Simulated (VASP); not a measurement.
# A VASP study of KHgClF2 (PBE): structure first, properties next, part 2 of 5

What structure does KHgClF2 take at this level, and what are its properties? The cell is invented: it takes the structure of COD entry 1527535, KHgF3 (space group 65 there), with some of its atoms replaced by other elements, volume scaled by an estimate. It may not be a known or stable phase.

VASP 6.6.1; PBE; plane waves and PAW (Hg, K_sv, Cl, F); invented cell.

So far, gap on the k-mesh (eV): step 2 (rough relaxation of the start cell) 0.242. The relaxed cell has a, b, c = 6.546, 6.576, 5.224 Å (conventional setting).

**3. Full relaxation (PBE)**

Properties are meant for the cell that this level of theory prefers, so cell and atoms are relaxed first (ISIF = 3) until forces and stress are small; EDIFFG sets the threshold.

INCAR reads:

```
SYSTEM = KHgClF2
PREC = Accurate
ENCUT = 520
EDIFF = 1E-06
NELM = 100
ISMEAR = 0
SIGMA = 0.05
LREAL = .FALSE.
ALGO = Normal
GGA = PE
NBANDS = 27
LORBIT = 11
LWAVE = .FALSE.
LCHARG = .FALSE.
KPAR = 2
IBRION = 2
NSW = 60
ISIF = 3
EDIFFG = -0.01
```

POSCAR reads:

```
KHgClF2
1.0
    3.2727616631     -3.2879682988      0.0000000000
    3.2727616631      3.2879682988      0.0000000000
    0.0000000000      0.0000000000      5.2241414815
Hg K Cl F
1 1 1 2
Direct
    0.5000000000      0.5000000000      0.0000000000
    0.0000000000      0.0000000000      0.5000000000
    0.5000000000      0.5000000000      0.5000000000
    0.5000000000      0.0000000000      0.0000000000
    0.0000000000      0.5000000000      0.0000000000
```

KPOINTS reads:

```
Automatic mesh
0
Gamma
4 4 4
0 0 0
```

The projector-augmented-wave data sets are Hg, K_sv, Cl and F (PBE family, release 64).

Run with:

```console
mpirun -np 2 vasp_std
```

The log of the run:

```text
[... set-up lines as in an earlier step ...]
 entering main loop
       N       E                     dE             d eps       ncg     rms          rms(c)
DAV:   1     0.344985445016E+03    0.34499E+03   -0.21502E+04  1134   0.144E+03
DAV:   2     0.703885003749E+01   -0.33795E+03   -0.33046E+03  1353   0.369E+02
DAV:   3    -0.166776848048E+02   -0.23717E+02   -0.23624E+02  1603   0.985E+01
DAV:   4    -0.173991873267E+02   -0.72150E+00   -0.72070E+00  1737   0.114E+01
DAV:   5    -0.174092758441E+02   -0.10089E-01   -0.10087E-01  1589   0.118E+00    0.121E+01
DAV:   6    -0.149773027271E+02    0.24320E+01   -0.97959E+00  1463   0.294E+01    0.935E+00
DAV:   7    -0.149136867014E+02    0.63616E-01   -0.97367E-01  1264   0.693E+00    0.630E+00
DAV:   8    -0.148693627954E+02    0.44324E-01   -0.23785E-01  1371   0.366E+00    0.675E-01
DAV:   9    -0.148639606632E+02    0.54021E-02   -0.52557E-02  1414   0.169E+00    0.271E-01
DAV:  10    -0.148643532018E+02   -0.39254E-03   -0.54572E-03  1356   0.592E-01    0.146E-01
DAV:  11    -0.148645172568E+02   -0.16406E-03   -0.34685E-04  1459   0.141E-01    0.709E-02
DAV:  12    -0.148646972227E+02   -0.17997E-03   -0.20839E-04  1274   0.106E-01    0.250E-02
DAV:  13    -0.148647000920E+02   -0.28693E-05   -0.21202E-05  1569   0.428E-02    0.119E-02
DAV:  14    -0.148646999509E+02    0.14105E-06   -0.27632E-06  1363   0.109E-02
   1 F= -.14864700E+02 E0= -.14864699E+02  d E =-.148647E+02
 curvature:   0.00 expect dE= 0.000E+00 dE for cont linesearch  0.000E+00
 trial: gam= 0.00000 g(F)=  0.868E-59 g(S)=  0.415E-02 ort = 0.000E+00 (trialstep = 0.100E+01)
 search vector abs. value=  0.415E-02
 bond charge predicted
       N       E                     dE             d eps       ncg     rms          rms(c)
DAV:   1    -0.148968327453E+02   -0.32133E-01   -0.83548E-01  1149   0.725E+00    0.134E+00
DAV:   2    -0.148715437127E+02    0.25289E-01   -0.97135E-02  1333   0.229E+00    0.368E-01
DAV:   3    -0.148683833953E+02    0.31603E-02   -0.68318E-03  1429   0.887E-01    0.342E-01
DAV:   4    -0.148678010769E+02    0.58232E-03   -0.16421E-03  1647   0.258E-01    0.228E-01
DAV:   5    -0.148676960819E+02    0.10500E-03   -0.31243E-04  1933   0.117E-01    0.455E-02
DAV:   6    -0.148676747426E+02    0.21339E-04   -0.10930E-04  1966   0.104E-01    0.148E-02
DAV:   7    -0.148676735466E+02    0.11960E-05   -0.12869E-05  1442   0.237E-02    0.576E-03
DAV:   8    -0.148676731899E+02    0.35671E-06   -0.47805E-07   795   0.478E-03
   2 F= -.14867673E+02 E0= -.14867673E+02  d E =-.297324E-02
[...]
3 F= -.14868385E+02 E0= -.14868385E+02  d E =-.368524E-02
[...]
4 F= -.14869365E+02 E0= -.14869365E+02  d E =-.979810E-03
 trial-energy change:   -0.000980  1 .order   -0.000979   -0.001401   -0.000556
 step:   1.9634(harm=  1.9634)  dis= 0.00000  next Energy=   -14.869547 (dE=-0.116E-02)
 bond charge predicted
       N       E                     dE             d eps       ncg     rms          rms(c)
DAV:   1    -0.148722806980E+02   -0.29164E-02   -0.15947E-01  1134   0.292E+00    0.363E-01
DAV:   2    -0.148702734119E+02    0.20073E-02   -0.38747E-03  1337   0.478E-01    0.171E-01
DAV:   3    -0.148696078503E+02    0.66556E-03   -0.97186E-04  1326   0.234E-01    0.879E-02
DAV:   4    -0.148695424509E+02    0.65399E-04   -0.15994E-04  1581   0.875E-02    0.345E-02
DAV:   5    -0.148695427071E+02   -0.25616E-06   -0.17353E-05  1489   0.261E-02    0.121E-02
DAV:   6    -0.148695435922E+02   -0.88513E-06   -0.15818E-06  1120   0.884E-03
   5 F= -.14869544E+02 E0= -.14869544E+02  d E =-.115840E-02
 curvature:  -1.35 expect dE=-0.279E-04 dE for cont linesearch -0.253E-07
 trial: gam=-0.04673 g(F)=  0.788E-60 g(S)=  0.208E-04 ort =-0.552E-05 (trialstep = 0.134E+01)
 search vector abs. value=  0.248E-04
 reached required accuracy - stopping structural energy minimisation
```

Run time: 62 s. Hardware: 2 MPI ranks of AMD EPYC 9R45, shared host; peak memory 0.5 GiB.

From OUTCAR (step 3):

```text
  LATTYP: Found a base centered orthorhombic cell.
 ALAT       =     6.5455233262
 B/A-ratio  =     1.0046464232
 C/A-ratio  =     0.7981243395

The static configuration has the point symmetry D_2h.

 Found     21 irreducible k-points:

   dimension x,y,z NGX =    36 NGY =   36 NGZ =   40
   dimension x,y,z NGXF=    72 NGYF=   72 NGZF=   80

   ENCUT  =  520.0 eV  38.22 Ry    6.18 a.u.   8.63  8.63  9.71*2*pi/ulx,y,z

   NELECT =      42.0000    total number of electrons

 E-fermi :  -0.7421

 k-point     1 :       0.0000    0.0000    0.0000
  band No.  band energies     occupation
    ...
     17      -2.7942      2.00000
     18      -2.7900      2.00000
     19      -2.6372      2.00000
     20      -2.6368      2.00000
     21      -2.6077      2.00000
     22      -0.5865      0.00001
     23       4.5754      0.00000
     24       5.4879      0.00000
     25       6.9923      0.00000
     26       7.4384      0.00000
    ...

 k-point     2 :       0.2500    0.0000    0.0000
  band No.  band energies     occupation
    ...
     17      -2.8031      2.00000
     18      -2.7864      2.00000
     19      -2.7116      2.00000
     20      -2.6425      2.00000
     21      -2.6055      2.00000
     22       0.5864      0.00000
     23       5.1902      0.00000
     24       6.0342      0.00000
     25       7.0517      0.00000
     26       7.8108      0.00000
    ...

  Total       -0.0059131     -0.0283082     -0.0362538      0.0000000      0.0000000      0.0000000
  in kB       -0.0833253     -0.3989089     -0.5108755      0.0000000      0.0000000      0.0000000
  external PRESSURE =      -0.3310366 kB  Pullay stress =       0.0000000 kB

  energy-cutoff  :      520.00
  volume of cell :      113.70
      direct lattice vectors                 reciprocal lattice vectors
     3.269321925 -3.273620950  0.000000000     0.152936912 -0.152736070  0.000000000
     3.269321925  3.273620950  0.000000000     0.152936912  0.152736070  0.000000000
     0.000000000  0.000000000  5.311690450     0.000000000  0.000000000  0.188263983

 POSITION                                       TOTAL-FORCE (eV/Angst)
 -----------------------------------------------------------------------------------
      3.26932      0.00000      0.00000         0.000000      0.000000      0.000000
      0.00000     -0.00000      2.65585         0.000000      0.000000      0.000000
      3.26932      0.00000      2.65585         0.000000     -0.000000      0.000000
      1.63466     -1.63681      0.00000        -0.000000     -0.000000      0.000000
      1.63466      1.63681      0.00000         0.000000      0.000000      0.000000
 -----------------------------------------------------------------------------------
    total drift:                                0.000000      0.000000     -0.000000

  FREE ENERGIE OF THE ION-ELECTRON SYSTEM (eV)
  ---------------------------------------------------
  free  energy   TOTEN  =       -14.8695435922 eV

  energy  without entropy=      -14.8695435354  energy(sigma->0) =      -14.86954356

 total charge
# of ion       s       p       d       tot
------------------------------------------
    1        0.459   0.253   9.534  10.247
    2        1.950   5.575   0.012   7.537
    3        1.598   3.525   0.000   5.122
    4        1.740   4.291   0.000   6.031
    5        1.740   4.291   0.000   6.031
--------------------------------------------------
tot          7.487  17.935   9.546  34.968

[... 3 parts as in an earlier step ...]

[... 7 further parts left out ...]
```

CONTCAR:

```
KHgClF2
   1.00000000000000
     3.2693219245620844   -3.2736209495643798    0.0000000000000000
     3.2693219245620844    3.2736209495643798    0.0000000000000000
     0.0000000000000000    0.0000000000000000    5.3116904502493458
  Hg              K               Cl              F
     1     1     1     2
Direct
     0.5000000000000000    0.5000000000000000    0.0000000000000000
     0.0000000000000000    0.0000000000000000    0.5000000000000000
     0.5000000000000000    0.5000000000000000    0.5000000000000000
     0.5000000000000000    0.0000000000000000    0.0000000000000000
     0.0000000000000000    0.5000000000000000    0.0000000000000000
```

Relaxation path:

```tsv
step	energy less that of the first step (eV)	largest force (eV/Å)	pressure (GPa)	volume (Å³)
1	0.0000	0.0000	0.38	112.43
2	-0.0030	0.0000	0.06	113.31
3	-0.0037	0.0000	-0.22	114.12
4	-0.0047	0.0000	-0.11	113.86
5	-0.0048	0.0000	-0.03	113.70
```

```tsv
conventional cell, symmetrised	before	after	change
a (Å)	6.546	6.539	-0.1 %
b (Å)	6.576	6.547	-0.4 %
c (Å)	5.224	5.312	+1.7 %
volume (Å³/atom)	22.49	22.74	+1.1 %
```

Final coordinates:

```
Hg K Cl F
1.0
     3.26932   -3.27362    0.00000
     3.26932    3.27362    0.00000
     0.00000    0.00000    5.31169
Hg K Cl F
1 1 1 2
Direct
  0.50000 0.50000 0.00000
  0.00000 0.00000 0.50000
  0.50000 0.50000 0.50000
  0.50000 0.00000 0.00000
  0.00000 0.50000 0.00000
```

Numbers from this step:

```yaml
free_energy_toten: -14.87 eV
fermi_energy: -0.7421 eV
pressure: -0.03310 GPa
scf_cycles_over_all_ionic_steps: 43
gap_on_the_k_mesh: 0.3161 eV
least_direct_gap_on_the_k_mesh: 2.021 eV
```

It ends with forces that vanish by symmetry and a pressure of -0.03 GPa.

**4. Second relaxation**

The basis stayed that of the start cell while the cell moved. A rerun from the cell reached resets it; the error of the finite cutoff stays.

INCAR is that of step 3.

Changes to POSCAR since step 3:

```diff
@@ -2,5 +2,5 @@
 1.0
-    3.2727616631     -3.2879682988      0.0000000000
-    3.2727616631      3.2879682988      0.0000000000
-    0.0000000000      0.0000000000      5.2241414815
+    3.2693219246     -3.2736209496      0.0000000000
+    3.2693219246      3.2736209496      0.0000000000
+    0.0000000000      0.0000000000      5.3116904502
 Hg K Cl F
```

KPOINTS is that of step 3.

Run with:

```console
mpirun -np 2 vasp_std
```

The log of the run:

```text
[... set-up lines as in an earlier step ...]
 entering main loop
       N       E                     dE             d eps       ncg     rms          rms(c)
DAV:   1     0.349974808379E+03    0.34997E+03   -0.21197E+04  1134   0.143E+03
DAV:   2     0.713170396240E+01   -0.34284E+03   -0.33432E+03  1376   0.373E+02
DAV:   3    -0.164003294355E+02   -0.23532E+02   -0.23450E+02  1475   0.989E+01
DAV:   4    -0.173816154830E+02   -0.98129E+00   -0.97910E+00  1825   0.127E+01
DAV:   5    -0.173939562951E+02   -0.12341E-01   -0.12339E-01  1502   0.131E+00    0.119E+01
DAV:   6    -0.149889759646E+02    0.24050E+01   -0.97189E+00  1488   0.291E+01    0.915E+00
DAV:   7    -0.149191492292E+02    0.69827E-01   -0.92827E-01  1233   0.688E+00    0.616E+00
DAV:   8    -0.148744331394E+02    0.44716E-01   -0.22027E-01  1410   0.355E+00    0.617E-01
DAV:   9    -0.148704583965E+02    0.39747E-02   -0.45379E-02  1428   0.156E+00    0.266E-01
DAV:  10    -0.148707944833E+02   -0.33609E-03   -0.44768E-03  1338   0.521E-01    0.152E-01
DAV:  11    -0.148709899462E+02   -0.19546E-03   -0.34553E-04  1444   0.135E-01    0.717E-02
DAV:  12    -0.148711748611E+02   -0.18491E-03   -0.21435E-04  1288   0.109E-01    0.284E-02
DAV:  13    -0.148711769275E+02   -0.20664E-05   -0.19406E-05  1545   0.378E-02    0.118E-02
DAV:  14    -0.148711768074E+02    0.12009E-06   -0.25223E-06  1278   0.101E-02
   1 F= -.14871177E+02 E0= -.14871177E+02  d E =-.148712E+02
 curvature:   0.00 expect dE= 0.000E+00 dE for cont linesearch  0.000E+00
 trial: gam= 0.00000 g(F)=  0.144E-58 g(S)=  0.464E-05 ort = 0.000E+00 (trialstep = 0.100E+01)
 search vector abs. value=  0.464E-05
 reached required accuracy - stopping structural energy minimisation
```

Elapsed: 20 s, on 2 MPI ranks; peak memory 0.47 GiB.

Parts of OUTCAR (step 4):

```text
  LATTYP: Found a base centered orthorhombic cell.
 ALAT       =     6.5386438492
 B/A-ratio  =     1.0013149592
 C/A-ratio  =     0.8123535358

The static configuration has the point symmetry D_2h.

 Found     21 irreducible k-points:

   ENCUT  =  520.0 eV  38.22 Ry    6.18 a.u.   8.60  8.60  9.88*2*pi/ulx,y,z

   NELECT =      42.0000    total number of electrons

 E-fermi :  -0.7425

 k-point     1 :       0.0000    0.0000    0.0000
  band No.  band energies     occupation
    ...
     17      -2.7947      2.00000
     18      -2.7905      2.00000
     19      -2.6374      2.00000
     20      -2.6370      2.00000
     21      -2.6083      2.00000
     22      -0.5869      0.00001
     23       4.5753      0.00000
     24       5.4878      0.00000
     25       6.9926      0.00000
     26       7.4390      0.00000
    ...

 k-point     2 :       0.2500    0.0000    0.0000
  band No.  band energies     occupation
    ...
     17      -2.8034      2.00000
     18      -2.7870      2.00000
     19      -2.7118      2.00000
     20      -2.6429      2.00000
     21      -2.6062      2.00000
     22       0.5860      0.00000
     23       5.1901      0.00000
     24       6.0340      0.00000
     25       7.0519      0.00000
     26       7.8112      0.00000
    ...

  Total        0.0041124     -0.0215380     -0.0001713     -0.0000000      0.0000000      0.0000000
  in kB        0.0579505     -0.3035064     -0.0024135     -0.0000000      0.0000000      0.0000000
  external PRESSURE =      -0.0826564 kB  Pullay stress =       0.0000000 kB

 POSITION                                       TOTAL-FORCE (eV/Angst)
 -----------------------------------------------------------------------------------
      3.26932      0.00000      0.00000         0.000000     -0.000000      0.000000
      0.00000      0.00000      2.65585        -0.000000     -0.000000      0.000000
      3.26932      0.00000      2.65585         0.000000      0.000000      0.000000
      1.63466     -1.63681      0.00000        -0.000000     -0.000000      0.000000
      1.63466      1.63681      0.00000        -0.000000     -0.000000      0.000000
 -----------------------------------------------------------------------------------
    total drift:                                0.000000      0.000000     -0.000000

  FREE ENERGIE OF THE ION-ELECTRON SYSTEM (eV)
  ---------------------------------------------------
  free  energy   TOTEN  =       -14.8711768074 eV

  energy  without entropy=      -14.8711767509  energy(sigma->0) =      -14.87117678

 total charge
# of ion       s       p       d       tot
------------------------------------------
    1        0.459   0.253   9.534  10.247
    2        1.950   5.575   0.012   7.538
    3        1.598   3.525   0.000   5.122
    4        1.739   4.291   0.000   6.030
    5        1.739   4.291   0.000   6.030
--------------------------------------------------
tot          7.486  17.935   9.546  34.968

[... 6 parts as in an earlier step ...]

[... 6 further parts left out ...]
```

Little changed from the start: no atom moved by 0.005 Å and no cell edge by 0.1 %.

This step gave:

* Fermi energy: -0.7425 eV
* pressure: -0.008266 GPa
* SCF cycles over all ionic steps: 14
* gap on the k-mesh: 0.3162 eV

It ends with forces that vanish by symmetry and a pressure of -0.01 GPa. The volume moved by under 0.01 %: the run met its threshold at the first step.

[end of part 2 of 5]

[Lines on the potential files, build, host, timing and source positions are cut from VASP's logs without a mark.]

[Logs are printed without paths, hosts, clocks, repeated set-up lines and the standing remarks that a program may print on its own settings, such as how far it seeks lower states.]

[Hosts, paths, dates, database ids (printed as entryN), source tags and the programs' standing remarks are cut or masked in the printed files.]

[A measured line is paired with the nearest computed mode of its activity, which favours agreement.]

[In band tables of VASP the shares of atoms and orbitals are scaled to a sum of 1 inside the atoms' spheres.]
